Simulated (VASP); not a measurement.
This is a PBE GGA run with VASP's PBE PAW potentials (set 64) (plane waves; VASP).

VASP input:

### KPOINTS
```
K-points
0
G
4 4 1
```

### INCAR
```
SYSTEM = CdSe
PREC = Accurate; ENCUT = 300; LREAL = .FALSE.
LASPH = .TRUE.
EDIFF = 1E-6; NELM = 100; ALGO = Normal
LMAXMIX = 4
ISMEAR = 0; SIGMA = 0.136
GGA = PE
ISIF = 2
LWAVE = .FALSE.; LCHARG = .FALSE.
```

### POSCAR
```
CdSe
4.3631460
  1.0000000000   0.0000000000   0.0000000000
 -0.5000000000   0.8660253404   0.0000000000
  0.0000000000   0.0000000000   3.2737435328
Cd Se
4 4
Cart
  0.0070020000   0.0017008738  -0.0051103137
  0.0075700000  -0.0004156922   1.6423782030
  0.5113740000   0.2752955993   2.4465765756
  0.0005425000   0.5764048160   0.8167138941
 -0.0037425000   0.0056993128   2.6502459820
 -0.0159820000   0.0112375448   1.0318446766
  0.4866525000   0.2907134485   1.8391989379
  0.0065830000   0.5714156440   0.2219401691
```

POTCAR, in this order: Cd Se (PBE.64 set). Program: vasp_std.

### Question
What will the output report for the number of irreducible k-points (NKPTS), largest plane-wave count, number of space-group operations, FFT grid (NGX, NGY, NGZ)?

### Answer

```yaml
number of irreducible k-points (NKPTS): 10
largest_plane_wave_count: 2800
number_of_space_group_operations: 1
FFT grid (NGX, NGY, NGZ): 28 × 28 × 84
```

The structure was generated: CdSe was put into an ordered model structure, which need not be its known phase. The cell was not relaxed at this level, atoms are displaced from their ideal sites. The k-mesh is coarse (spacing up to 0.44 per Å, 2π included), so energies from this run may not be converged in it; the counts above simply follow from the input.
